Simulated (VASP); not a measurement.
These are PBE GGA, VASP's PBE PAW potentials (set 64) (plane waves; VASP) values and carry that method's errors.

VASP ran on this input.

**INCAR**
```
ALGO=Normal   ! blocked Davidson
LCHARG=.FALSE.
SYSTEM=GaAs
NELM=100   ! most electronic steps
NSW=40   ! most ionic steps
LWAVE=.FALSE.
ENCUT=500   ! plane-wave cut-off (eV)
EDIFF=1E-6
ISIF=3
EDIFFG=-0.02   ! ionic stop
SIGMA=0.05   ! width (eV)
LASPH=.TRUE.
GGA=PE
LMAXMIX=4
ISMEAR=0   ! Gaussian
PREC=Accurate
IBRION=2   ! conjugate gradients
LREAL=.FALSE.
```

File KPOINTS:
```
Automatic mesh
0
Gamma
8 8 8
0 0 0
```

File POSCAR:
```
GaAs
1
    0.0000000000     2.8757896027     2.8757896027
    2.8757896027     0.0000000000     2.8757896027
    2.8757896027     2.8757896027     0.0000000000
Ga As
1 1
Direct
  1.0000000000   1.0000000000   0.0000000000
  0.2500000000   0.2500000000   0.2500000000
```

POTCAR, in this order: Ga_d As (PBE.64 set). Program: vasp_std.

The run wrote:

OSZICAR:
```
       N       E                     dE             d eps       ncg     rms          rms(c)
DAV:   1     0.808959374716E+02    0.80896E+02   -0.91405E+03   762   0.179E+03
DAV:   2    -0.171587008048E+01   -0.82612E+02   -0.79891E+02   799   0.326E+02
DAV:   3    -0.830239093219E+01   -0.65865E+01   -0.65499E+01   964   0.761E+01
DAV:   4    -0.841939477871E+01   -0.11700E+00   -0.11694E+00   869   0.112E+01
DAV:   5    -0.842154967584E+01   -0.21549E-02   -0.21548E-02   929   0.135E+00    0.276E+00
DAV:   6    -0.828615099168E+01    0.13540E+00   -0.25630E-01  1158   0.921E+00    0.166E+00
DAV:   7    -0.826986399735E+01    0.16287E-01   -0.67060E-02   972   0.202E+00    0.555E-01
DAV:   8    -0.827069002496E+01   -0.82603E-03   -0.10078E-02   874   0.139E+00    0.906E-02
DAV:   9    -0.827109381629E+01   -0.40379E-03   -0.10673E-03   926   0.474E-01    0.559E-02
DAV:  10    -0.827116036725E+01   -0.66551E-04   -0.79013E-05   972   0.945E-02    0.301E-02
DAV:  11    -0.827121610909E+01   -0.55742E-04   -0.88982E-05   804   0.798E-02    0.414E-03
DAV:  12    -0.827121644662E+01   -0.33754E-06   -0.14137E-06   716   0.190E-02
   1 F= -.82712164E+01 E0= -.82712029E+01  d E =-.827122E+01
```

**OUTCAR**
```
------------------------ aborting loop because EDIFF is reached ----------------------------------------
  FORCE on cell =-STRESS in cart. coord.  units (eV):
  Direction    XX          YY          ZZ          XY          YZ          ZX
  --------------------------------------------------------------------------------------
  Total       -0.0214800     -0.0214800     -0.0214800     -0.0000000      0.0000000     -0.0000000
  in kB       -0.7235079     -0.7235079     -0.7235079     -0.0000000      0.0000000     -0.0000000
  external PRESSURE =      -0.7235079 kB  Pullay stress =       0.0000000 kB
  volume of cell :       47.57
      direct lattice vectors                 reciprocal lattice vectors
     0.000000000  2.875789603  2.875789603    -0.173865292  0.173865292  0.173865292
     2.875789603  0.000000000  2.875789603     0.173865292 -0.173865292  0.173865292
     2.875789603  2.875789603  0.000000000     0.173865292  0.173865292 -0.173865292
  FREE ENERGIE OF THE ION-ELECTRON SYSTEM (eV)
  ---------------------------------------------------
  free  energy   TOTEN  =        -8.2712164466 eV

  energy  without entropy=       -8.2711893956  energy(sigma->0) =       -8.27120292

 reached required accuracy - stopping structural energy minimisation
```
(Selected blocks of OUTCAR.)

### OUTCAR
```
 val. band max:        3.4626861475   @ k =   0.0000   0.0000   0.0000

 cond. band min:       3.6016190625   @ k =   0.0000   0.0000   0.0000


 Fermi energy:         3.5404425620

 k-point     1 :       0.0000    0.0000    0.0000
  band No.  band energies     occupation
      1     -11.2622      2.00000
      2     -11.2622      2.00000
      3     -11.2622      2.00000
      4     -11.1949      2.00000
      5     -11.1949      2.00000
      6      -8.9053      2.00000
      7       3.4627      1.97214
      8       3.4627      1.97214
      9       3.4627      1.97214
     10       3.6016      0.08357
     11       7.1760      0.00000
     12       7.1760      0.00000
     13       7.1760      0.00000

 k-point     2 :       0.1250    0.0000    0.0000
  band No.  band energies     occupation
      1     -11.2726      2.00000
      2     -11.2592      2.00000
      3     -11.2592      2.00000
      4     -11.1950      2.00000
      5     -11.1950      2.00000
      6      -8.7364      2.00000
      7       1.4659      2.00000
      8       3.2451      2.00000
      9       3.2451      2.00000
     10       4.8125      0.00000
     11       7.5014      0.00000
     12       7.5014      0.00000
     13       7.5587      0.00000

 k-point     3 :       0.2500    0.0000    0.0000
  band No.  band energies     occupation
      1     -11.2960      2.00000
      2     -11.2528      2.00000
      3     -11.2528      2.00000
      4     -11.1946      2.00000
      5     -11.1946      2.00000
      6      -8.2655      2.00000
      7      -0.5815      2.00000
      8       2.8328      2.00000
      9       2.8328      2.00000
     10       4.7460      0.00000
     11       8.0018      0.00000
     12       8.0018      0.00000
     13       9.1724      0.00000

 k-point     4 :       0.3750    0.0000    0.0000
  band No.  band energies     occupation
      1     -11.3176      2.00000
      2     -11.2476      2.00000
      3     -11.2476      2.00000
...
```

The compound is GaAs in the zinc blende structure. It was relaxed first, which changed the volume by +5 %.
